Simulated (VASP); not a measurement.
# SnBrCl3 (Pm-3m) in VASP: a series of runs

The runs below take SnBrCl3 through relaxation of cell and atoms, with PBE.

All numbers are computed with VASP 6.6.1; they aren't measurements. Logs are shortened: lines on timing, memory, paths and dates and some standing lists are left out, and cuts for length are marked.

### Step 1. The structure

The structure is cubic, space group Pm-3m (No. 221). The conventional cell has a = 4.936 Å, b = 4.936 Å, c = 4.936 Å, α = 90.00°, β = 90.00°, γ = 90.00°. Sn (site symmetry m-3m) has 12 Cl at 3.49 Å as nearest neighbours. Br (site symmetry m-3m) is surrounded by 6 Cl at 2.47 Å. Cl (site symmetry 4/mmm) has 2 Br at 2.47 Å as nearest neighbours.

The cell was built by a generator and needn't be a form met in nature.

### Step 2. Relaxation of cell and atoms, PBE

The input, INCAR:

```
SYSTEM = SnBrCl3
PREC = Normal
ENCUT = 520
EDIFF = 1E-4
ISMEAR = 0
SIGMA = 0.15
LREAL = .FALSE.
LASPH = .TRUE.
NELM = 60
ALGO = Fast
ISIF = 3
LWAVE = .FALSE.
LCHARG = .FALSE.
GGA = PE
IBRION = 2
NSW = 24
EDIFFG = -0.08
```

The input, KPOINTS:

```
Automatic mesh
0
G
  3 3 3
  0 0 0
```

The input, POSCAR:

```
SnBrCl3
1.0
    4.9360844300      0.0000000000      0.0000000000
    0.0000000000      4.9360844300      0.0000000000
    0.0000000000      0.0000000000      4.9360844300
Sn Br Cl
1 1 3
Direct
    0.5000000000      0.5000000000      0.5000000000
    0.0000000000      0.0000000000      0.0000000000
    0.5000000000      0.0000000000      0.0000000000
    0.0000000000      0.5000000000      0.0000000000
    0.0000000000      0.0000000000      0.5000000000
```

Potentials or basis: VASP PAW PBE potentials, release 64 (Sn_d, Br, Cl).

The run is started by

```bash
$ cat potpaw_PBE.64/Sn_d/POTCAR potpaw_PBE.64/Br/POTCAR potpaw_PBE.64/Cl/POTCAR > POTCAR
$ mpirun -np 1 vasp_std > vasp.out
```

OUTCAR:

```text
SYSTEM = SnBrCl3
   PREC = Normal
   ENCUT = 520
   EDIFF = 1E-4
   ISMEAR = 0
   LREAL = .FALSE.
   LASPH = .TRUE.
   NELM = 60
   ISIF = 3
   GGA = PE
   IBRION = 2
   NSW = 24
   EDIFFG = -0.08

 ion  position               nearest neighbor table
   1  0.500  0.500  0.500-
   2  0.000  0.000  0.000-   3 2.47   4 2.47   5 2.47   5 2.47   4 2.47   3 2.47
   3  0.500  0.000  0.000-   2 2.47   2 2.47
   4  0.000  0.500  0.000-   2 2.47   2 2.47
   5  0.000  0.000  0.500-   2 2.47   2 2.47

  LATTYP: Found a simple cubic cell.
 ALAT       =     4.9360844300

  Lattice vectors:

 A1 = (   4.9360844300,   0.0000000000,   0.0000000000)
 A2 = (   0.0000000000,   4.9360844300,   0.0000000000)
 A3 = (   0.0000000000,   0.0000000000,   4.9360844300)

Analysis of symmetry for initial positions (statically):
=====================================================================
 Subroutine PRICEL returns:
 Original cell was already a primitive cell.

 Routine SETGRP: Setting up the symmetry group for a
 simple cubic supercell.

 Subroutine GETGRP returns: Found 48 space group operations
 (whereof 48 operations were pure point group operations)
 out of a pool of 48 trial point group operations.

The static configuration has the point symmetry O_h .

Analysis of symmetry for dynamics (positions and initial velocities):
=====================================================================
 Subroutine PRICEL returns:
 Original cell was already a primitive cell.

 Routine SETGRP: Setting up the symmetry group for a
 simple cubic supercell.

 Subroutine GETGRP returns: Found 48 space group operations
 (whereof 48 operations were pure point group operations)
 out of a pool of 48 trial point group operations.

The dynamic configuration has the point symmetry O_h .

 Subroutine INISYM returns: Found 48 space group operations
 (whereof 48 operations are pure point group operations),
[... 140 lines left out ...]
  Total        8.8037499      8.8037499      8.8037499     -0.0000000      0.0000000      0.0000000
  in kB      117.2817778    117.2817778    117.2817778     -0.0000000      0.0000000      0.0000000
  external PRESSURE =     117.2817778 kB  Pullay stress =       0.0000000 kB

 VOLUME and BASIS-vectors are now :
 -----------------------------------------------------------------------------
  energy-cutoff  :      520.00
  volume of cell :      120.27
      direct lattice vectors                 reciprocal lattice vectors
     4.936084430  0.000000000  0.000000000     0.202589728  0.000000000  0.000000000
     0.000000000  4.936084430  0.000000000     0.000000000  0.202589728  0.000000000
     0.000000000  0.000000000  4.936084430     0.000000000  0.000000000  0.202589728

 POSITION                                       TOTAL-FORCE (eV/Angst)
 -----------------------------------------------------------------------------------
      2.46804      2.46804      2.46804         0.000000      0.000000      0.000000
      0.00000      0.00000      0.00000         0.000000      0.000000      0.000000
      2.46804      0.00000      0.00000         0.000000      0.000000      0.000000
      0.00000      2.46804      0.00000         0.000000      0.000000      0.000000
      0.00000      0.00000      2.46804         0.000000      0.000000      0.000000
 -----------------------------------------------------------------------------------
    total drift:                                0.000000      0.000000      0.000000

  FREE ENERGIE OF THE ION-ELECTRON SYSTEM (eV)
  ---------------------------------------------------
  free  energy   TOTEN  =        -9.2704220105 eV

  energy  without entropy=       -9.2634083314  energy(sigma->0) =       -9.26691517

--------------------------------------- Ionic step        2  -------------------------------------------

 number of electron      42.0000166 magnetization

 Free energy of the ion-electron system (eV)
  ---------------------------------------------------
  ext. energy  EPLUGINS =         0.00000000
  ---------------------------------------------------
  free energy    TOTEN  =       -10.24626711 eV

  energy without entropy =      -10.24091340  energy(sigma->0) =      -10.24359026

 E-fermi :   2.3079     XC(G=0):  -8.2013

 val. band max:        2.0556269562   @ k =   0.3333   0.3333   0.0000
 cond. band min:       2.5583815693   @ k =   0.3333   0.0000   0.0000
 fundamental gap:      0.5027546131
 Fermi energy:         2.3079232109

 k-point     1 :       0.0000    0.0000    0.0000
  band No.  band energies     occupation
      1     -21.4568      2.00000
      2     -21.4568      2.00000
      3     -21.4532      2.00000
      4     -21.4532      2.00000
      5     -21.4532      2.00000
      6     -13.8479      2.00000
[... 101 lines left out ...]
     24       3.2130      0.00000
     25       3.2130      0.00000

------------------------ aborting loop because EDIFF is reached ----------------------------------------

  FORCE on cell =-STRESS in cart. coord.  units (eV):
  Direction    XX          YY          ZZ          XY          YZ          ZX
  --------------------------------------------------------------------------------------
  -------------------------------------------------------------------------------------
  Total       -0.0241166     -0.0241166     -0.0241166      0.0000000      0.0000000      0.0000000
  in kB       -0.2515691     -0.2515691     -0.2515691      0.0000000      0.0000000      0.0000000
  external PRESSURE =      -0.2515691 kB  Pullay stress =       0.0000000 kB

 VOLUME and BASIS-vectors are now :
 -----------------------------------------------------------------------------
  energy-cutoff  :      520.00
  volume of cell :      153.59
      direct lattice vectors                 reciprocal lattice vectors
     5.355371495  0.000000000  0.000000000     0.186728409  0.000000000  0.000000000
    -0.000000000  5.355371495  0.000000000    -0.000000000  0.186728409 -0.000000000
    -0.000000000  0.000000000  5.355371495    -0.000000000 -0.000000000  0.186728409

 POSITION                                       TOTAL-FORCE (eV/Angst)
 -----------------------------------------------------------------------------------
      2.67769      2.67769      2.67769        -0.000000      0.000000      0.000000
      0.00000      0.00000      0.00000         0.000000     -0.000000      0.000000
      2.67769      0.00000      0.00000         0.000000     -0.000000      0.000000
     -0.00000      2.67769      0.00000         0.000000     -0.000000      0.000000
     -0.00000      0.00000      2.67769         0.000000     -0.000000      0.000000
 -----------------------------------------------------------------------------------
    total drift:                                0.000000      0.000000      0.000000

  FREE ENERGIE OF THE ION-ELECTRON SYSTEM (eV)
  ---------------------------------------------------
  free  energy   TOTEN  =       -10.2462671111 eV

  energy  without entropy=      -10.2409134044  energy(sigma->0) =      -10.24359026

 reached required accuracy - stopping structural energy minimisation
```

Run time: 14 s. Hardware: 1 thread of AMD EPYC 9R45 (Zen 5), shared host; peak memory 0.13 GiB.

Results:

- Free energy: -10.2463 eV
- Relaxed volume: 30.72 Å³/atom
- Relaxed cell: a = 5.355 Å, b = 5.355 Å, c = 5.355 Å, α = 90.00°, β = 90.00°, γ = 90.00°
- Space group after relaxing (to 0.05 Å): Pm-3m (No. 221)
- Energy gained by relaxing: 195.2 meV/atom
- Ionic steps: 2
- Pressure after relaxing: 0.0 GPa
- Band gap on the k mesh: none (metal or under the smearing width)

The path:
| step | energy change (eV) | largest force (eV/Å) | pressure (GPa) | volume (Å³) |
| --- | --- | --- | --- | --- |
| 1 | 0.0000 | 0.0000 | 11.73 | 120.27 |
| 2 | -0.9758 | 0.0000 | -0.03 | 153.59 |

Final structure:
```
Sn Br Cl
1.0
     5.35537    0.00000    0.00000
     0.00000    5.35537    0.00000
     0.00000    0.00000    5.35537
Sn Br Cl
1 1 3
Direct
  0.50000 0.50000 0.50000
  0.00000 0.00000 0.00000
  0.50000 0.00000 0.00000
  0.00000 0.50000 0.00000
  0.00000 0.00000 0.50000
```

Caveat: the k mesh is coarse (spacing up to 0.42 Å⁻¹), so the values aren't converged; the volume moved by over 15 % at a fixed basis, so the end points are rough; the relaxation stopped at a loose force limit of 0.08 eV/Å, so its end isn't a converged minimum.

### Step 3. Relaxation of cell and atoms, PBE

This run uses another cell than the first one, of 27.67 Å³/atom, 1.151 times its volume.

INCAR is that of step 2.

KPOINTS is that of step 2.

The input, POSCAR:

```
SnBrCl3
1.0
    5.1722751800      0.0000000000      0.0000000000
    0.0000000000      5.1722751800      0.0000000000
    0.0000000000      0.0000000000      5.1722751800
Sn Br Cl
1 1 3
Direct
    0.0000000000      0.0000000000      0.0000000000
    0.5000000000      0.5000000000      0.5000000000
    0.5000000000      0.0000000000      0.0000000000
    0.0000000000      0.5000000000      0.0000000000
    0.0000000000      0.0000000000      0.5000000000
```

Potentials or basis: VASP PAW PBE potentials, release 64 (Sn_d, Br, Cl).

The run is started by

```bash
$ cat potpaw_PBE.64/Sn_d/POTCAR potpaw_PBE.64/Br/POTCAR potpaw_PBE.64/Cl/POTCAR > POTCAR
$ mpirun -np 1 vasp_std > vasp.out
```

OUTCAR:

```text
SYSTEM = SnBrCl3
   PREC = Normal
   ENCUT = 520
   EDIFF = 1E-4
   ISMEAR = 0
   LREAL = .FALSE.
   LASPH = .TRUE.
   NELM = 60
   ISIF = 3
   GGA = PE
   IBRION = 2
   NSW = 24
   EDIFFG = -0.08

 ion  position               nearest neighbor table
   1  0.000  0.000  0.000-   3 2.59   4 2.59   5 2.59   5 2.59   4 2.59   3 2.59
   2  0.500  0.500  0.500-
   3  0.500  0.000  0.000-   1 2.59   1 2.59
   4  0.000  0.500  0.000-   1 2.59   1 2.59
   5  0.000  0.000  0.500-   1 2.59   1 2.59

  LATTYP: Found a simple cubic cell.
 ALAT       =     5.1722751800

  Lattice vectors:

 A1 = (   5.1722751800,   0.0000000000,   0.0000000000)
 A2 = (   0.0000000000,   5.1722751800,   0.0000000000)
 A3 = (   0.0000000000,   0.0000000000,   5.1722751800)

Analysis of symmetry for initial positions (statically):
=====================================================================
 Subroutine PRICEL returns:
 Original cell was already a primitive cell.

 Routine SETGRP: Setting up the symmetry group for a
 simple cubic supercell.

 Subroutine GETGRP returns: Found 48 space group operations
 (whereof 48 operations were pure point group operations)
 out of a pool of 48 trial point group operations.

The static configuration has the point symmetry O_h .

Analysis of symmetry for dynamics (positions and initial velocities):
=====================================================================
 Subroutine PRICEL returns:
 Original cell was already a primitive cell.

 Routine SETGRP: Setting up the symmetry group for a
 simple cubic supercell.

 Subroutine GETGRP returns: Found 48 space group operations
 (whereof 48 operations were pure point group operations)
 out of a pool of 48 trial point group operations.

The dynamic configuration has the point symmetry O_h .

 Subroutine INISYM returns: Found 48 space group operations
 (whereof 48 operations are pure point group operations),
 and found     1 'primitive' translations

[... 91 lines left out ...]
   NUPDOWN=      -1.0000    fix difference up-down
   EMIN   =  10.00;   EMAX   =-10.00  energy-range for DOS
   EFERMI =   0.00;   METHOD = LEGACY
   ISMEAR =     0;   SIGMA  =   0.15  broadening in eV -4-tet -1-fermi 0-gaus
   EFERMI_NEDOS =   21; number of points for ismear=-14 and -15
   IALGO  =     68    algorithm
   IMIX   =      4    mixing-type and parameters
     AMIX     =   0.40;   BMIX     =  1.00
     AMIX_MAG =   1.60;   BMIX_MAG =  1.00
  volume/ion in A,a.u.               =      27.67       186.75
  Fermi-wavevector in a.u.,A,eV,Ry     =   1.100212  2.079099 16.469390  1.210466
  Thomas-Fermi vector in A             =   2.236619
   LORBIT       =      0    0 simple, 1 ext, 2 COOP (PROOUT), +10 PAW based schemes
   GGA     = PE    functional components
   LHFCALC =     F    Hartree Fock is set to
   AEXX    =    0.0000 exact exchange contribution
   IVDW    =     0    specifies the selected vdW correction
   LEPSILON=     F    determine dielectric tensor
   LRPA    =     F    only Hartree local field effects (RPA)
 conjugate gradient relaxation of ions
 non-spin polarized calculation
 RMM-DIIS sequential band-by-band and
 Gauss-broadening in eV      SIGMA  =   0.15
  energy-cutoff  :      520.00
  volume of cell :      138.37
 maximum number of plane-waves:      3743
   NGX = 19   NGY = 19   NGZ = 19

--------------------------------------- Ionic step        1  -------------------------------------------

 number of electron      41.9999984 magnetization

 Free energy of the ion-electron system (eV)
  ---------------------------------------------------
  ext. energy  EPLUGINS =         0.00000000
  ---------------------------------------------------
  free energy    TOTEN  =       -12.76506062 eV

  energy without entropy =      -12.62985707  energy(sigma->0) =      -12.69745885

------------------------ aborting loop because EDIFF is reached ----------------------------------------

  FORCE on cell =-STRESS in cart. coord.  units (eV):
  Direction    XX          YY          ZZ          XY          YZ          ZX
  --------------------------------------------------------------------------------------
  -------------------------------------------------------------------------------------
  Total        1.2580526      1.2580526      1.2580526     -0.0000000     -0.0000000      0.0000000
  in kB       14.5668123     14.5668123     14.5668123     -0.0000000     -0.0000000      0.0000000
  external PRESSURE =      14.5668123 kB  Pullay stress =       0.0000000 kB
[... 65 lines left out ...]
--------------------------------------- Ionic step        3  -------------------------------------------

 number of electron      42.0000070 magnetization

 Free energy of the ion-electron system (eV)
  ---------------------------------------------------
  ext. energy  EPLUGINS =         0.00000000
  ---------------------------------------------------
  free energy    TOTEN  =       -12.79745207 eV

  energy without entropy =      -12.65285755  energy(sigma->0) =      -12.72515481

 E-fermi :   0.8280     XC(G=0):  -8.2947

 val. band max:        0.8267868843   @ k =   0.3333   0.3333   0.0000
 cond. band min:       0.8454261481   @ k =   0.0000   0.0000   0.0000
 fundamental gap:      0.0186392637
 Fermi energy:         0.8279691885

 k-point     1 :       0.0000    0.0000    0.0000
  band No.  band energies     occupation
      1     -20.5860      2.00000
      2     -20.5860      2.00000
      3     -20.5025      2.00000
      4     -20.5025      2.00000
      5     -20.5025      2.00000
      6     -13.9921      2.00000
[... 133 lines left out ...]
  FREE ENERGIE OF THE ION-ELECTRON SYSTEM (eV)
  ---------------------------------------------------
  free  energy   TOTEN  =       -12.7974520673 eV

  energy  without entropy=      -12.6528575455  energy(sigma->0) =      -12.72515481

 reached required accuracy - stopping structural energy minimisation
```

CONTCAR:

```text
SnBrCl3
   1.00000000000000
     5.2737741987471898   -0.0000000000000000    0.0000000000000000
    -0.0000000000000000    5.2737741987471898   -0.0000000000000000
     0.0000000000000000   -0.0000000000000000    5.2737741987471898
  Sn              Br              Cl
     1     1     3
Direct
     0.0000000000000000    0.0000000000000000    0.0000000000000000
     0.5000000000000000    0.5000000000000000    0.5000000000000000
     0.5000000000000000    0.0000000000000000    0.0000000000000000
     0.0000000000000000    0.5000000000000000    0.0000000000000000
     0.0000000000000000    0.0000000000000000    0.5000000000000000

  0.00000000E+00  0.00000000E+00  0.00000000E+00
  0.00000000E+00  0.00000000E+00  0.00000000E+00
  0.00000000E+00  0.00000000E+00  0.00000000E+00
  0.00000000E+00  0.00000000E+00  0.00000000E+00
  0.00000000E+00  0.00000000E+00  0.00000000E+00
```

Wall time 16 s (1 thread of AMD EPYC 9R45 (Zen 5), shared host); peak memory 0.14 GiB.

What came out:

```
Free energy                            : -12.7975 eV
Relaxed volume                         : 29.34 Å³/atom
Relaxed cell                           : a = 5.274 Å, b = 5.274 Å, c = 5.274 Å, α = 90.00°, β = 90.00°, γ = 90.00°
Space group after relaxing (to 0.05 Å) : Pm-3m (No. 221)
Energy gained by relaxing              : 6.5 meV/atom
Ionic steps                            : 3
Pressure after relaxing                : -0.3 GPa
Band gap on the k mesh                 : none (metal or under the smearing width)
```

The path:
```
step  energy change (eV)  largest force (eV/Å)  pressure (GPa)  volume (Å³)
   1              0.0000                0.0000            1.46       138.37
   2             -0.0304                0.0000            0.54       143.47
   3             -0.0324                0.0000           -0.28       146.68
```

Final structure:
```yaml
crystal:
  lattice:
    - [5.27377, 0.00000, 0.00000]
    - [0.00000, 5.27377, 0.00000]
    - [0.00000, 0.00000, 5.27377]
  atoms:
    - { symbol: Sn, position: [0.00000, 0.00000, 0.00000] }
    - { symbol: Br, position: [0.50000, 0.50000, 0.50000] }
    - { symbol: Cl, position: [0.50000, 0.00000, 0.00000] }
    - { symbol: Cl, position: [0.00000, 0.50000, 0.00000] }
    - { symbol: Cl, position: [0.00000, 0.00000, 0.50000] }
```

Levels at points of the mesh, in eV from the Fermi level:
```tsv
k point	band 18	band 19	band 20	band 21	band 22	band 23	band 24	band 25
(0.00, 0.00, 0.00)	-1.60	-1.60	0.02	0.02	0.02	6.66	7.44	7.44
```

Caveat: the k mesh is coarse (spacing up to 0.40 Å⁻¹), so the values aren't converged; the relaxation stopped at a loose force limit of 0.08 eV/Å, so its end isn't a converged minimum.

[end of part 1 of 2]
